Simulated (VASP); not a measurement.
Data:

```xyz
4
Lattice="1.2712 -2.2018 0.0000 1.2712 2.2018 0.0000 0.0000 0.0000 4.2050" Properties=species:S:1:pos:R:3 pbc="T T T"
B      1.2712    -0.7339     2.1036
B      1.2712     0.7339     0.0010
N      1.2712    -0.7339     3.6783
N      1.2712     0.7339     1.5758
```

Method: PBEsol GGA, VASP's PBE PAW potentials (set 64) (plane waves; VASP). Numerical set-up: 600 eV cut-off, 18×18×8 Γ-centred mesh, Gaussian smearing of 0.050 eV, potentials B N.

Each row applies one change to this cell, which was relaxed at other settings and keeps the small stress of the first row; at a fixed cut-off the stress holds a Pulay part, so it need not integrate to ΔE exactly. Stress is in GPa, positive when the cell is compressed; gaps are those on the k-mesh, and 0.00 means metallic.

```json
[
 {"change": "none", "ΔE (meV/atom)": "0.0", "σxx": "-0.31", "σyy": "-0.31", "σzz": "-0.23", "largest shear component, with its sign (GPa)": "0.00", "gap (eV)": "4.95"},
 {"change": "biaxial strain of +0.5 % in the xy plane with the ions relaxed", "ΔE (meV/atom)": "0.9", "σxx": "-5.65", "σyy": "-5.65", "σzz": "-0.83", "largest shear component, with its sign (GPa)": "0.00", "gap (eV)": "4.99"},
 {"change": "biaxial strain of -0.5 % in the xy plane with the ions relaxed", "ΔE (meV/atom)": "1.1", "σxx": "5.27", "σyy": "5.27", "σzz": "0.41", "largest shear component, with its sign (GPa)": "0.00", "gap (eV)": "4.90"},
 {"change": "biaxial strain of +1.0 % in the xy plane with the ions relaxed", "ΔE (meV/atom)": "3.8", "σxx": "-10.72", "σyy": "-10.72", "σzz": "-1.42", "largest shear component, with its sign (GPa)": "0.00", "gap (eV)": "5.03"},
 {"change": "biaxial strain of -1.0 % in the xy plane with the ions relaxed", "ΔE (meV/atom)": "…", "σxx": "…", "σyy": "…", "σzz": "…", "largest shear component, with its sign (GPa)": "…", "gap (eV)": "…"},
 {"change": "biaxial strain of +1.5 % in the xy plane with the ions relaxed", "ΔE (meV/atom)": "…", "σxx": "…", "σyy": "…", "σzz": "…", "largest shear component, with its sign (GPa)": "…", "gap (eV)": "…"},
 {"change": "biaxial strain of -1.5 % in the xy plane with the ions relaxed", "ΔE (meV/atom)": "9.6", "σxx": "17.25", "σyy": "17.25", "σzz": "1.74", "largest shear component, with its sign (GPa)": "0.00", "gap (eV)": "4.79"},
 {"change": "biaxial strain of +2.0 % in the xy plane with the ions relaxed", "ΔE (meV/atom)": "15.0", "σxx": "-20.16", "σyy": "-20.16", "σzz": "-2.55", "largest shear component, with its sign (GPa)": "0.00", "gap (eV)": "5.10"},
 {"change": "biaxial strain of -2.0 % in the xy plane with the ions relaxed", "ΔE (meV/atom)": "17.2", "σxx": "23.65", "σyy": "23.65", "σzz": "2.44", "largest shear component, with its sign (GPa)": "0.00", "gap (eV)": "4.74"},
 {"change": "biaxial strain of +2.5 % in the xy plane with the ions relaxed", "ΔE (meV/atom)": "23.2", "σxx": "-24.53", "σyy": "-24.53", "σzz": "-3.08", "largest shear component, with its sign (GPa)": "0.00", "gap (eV)": "5.13"},
 {"change": "biaxial strain of -2.5 % in the xy plane with the ions relaxed", "ΔE (meV/atom)": "27.1", "σxx": "30.36", "σyy": "30.36", "σzz": "3.16", "largest shear component, with its sign (GPa)": "0.00", "gap (eV)": "4.67"},
 {"change": "biaxial strain of +3.0 % in the xy plane with the ions relaxed", "ΔE (meV/atom)": "33.1", "σxx": "-28.69", "σyy": "-28.69", "σzz": "-3.59", "largest shear component, with its sign (GPa)": "0.00", "gap (eV)": "5.16"},
 {"change": "biaxial strain of -3.0 % in the xy plane with the ions relaxed", "ΔE (meV/atom)": "39.4", "σxx": "37.36", "σyy": "37.36", "σzz": "3.91", "largest shear component, with its sign (GPa)": "0.00", "gap (eV)": "4.60"}
]
```

Q: Fill in the missing entries.

A: 
- biaxial strain of +1.5 % in the xy plane with the ions relaxed, ΔE (meV/atom): 8.5
- biaxial strain of +1.5 % in the xy plane with the ions relaxed, σxx: -15.56
- biaxial strain of +1.5 % in the xy plane with the ions relaxed, σyy: -15.56
- biaxial strain of +1.5 % in the xy plane with the ions relaxed, σzz: -1.99
- biaxial strain of +1.5 % in the xy plane with the ions relaxed, largest shear component, with its sign (GPa): 0.00
- biaxial strain of +1.5 % in the xy plane with the ions relaxed, gap (eV): 5.07
- biaxial strain of -1.0 % in the xy plane with the ions relaxed, ΔE (meV/atom): 4.3
- biaxial strain of -1.0 % in the xy plane with the ions relaxed, σxx: 11.12
- biaxial strain of -1.0 % in the xy plane with the ions relaxed, σyy: 11.12
- biaxial strain of -1.0 % in the xy plane with the ions relaxed, σzz: 1.07
- biaxial strain of -1.0 % in the xy plane with the ions relaxed, largest shear component, with its sign (GPa): 0.00
- biaxial strain of -1.0 % in the xy plane with the ions relaxed, gap (eV): 4.85

Failed runs are left out, and for metals the shear rows, which the mesh's noise covers.

The compound is BN in the wurtzite structure, a metastable high-pressure form.
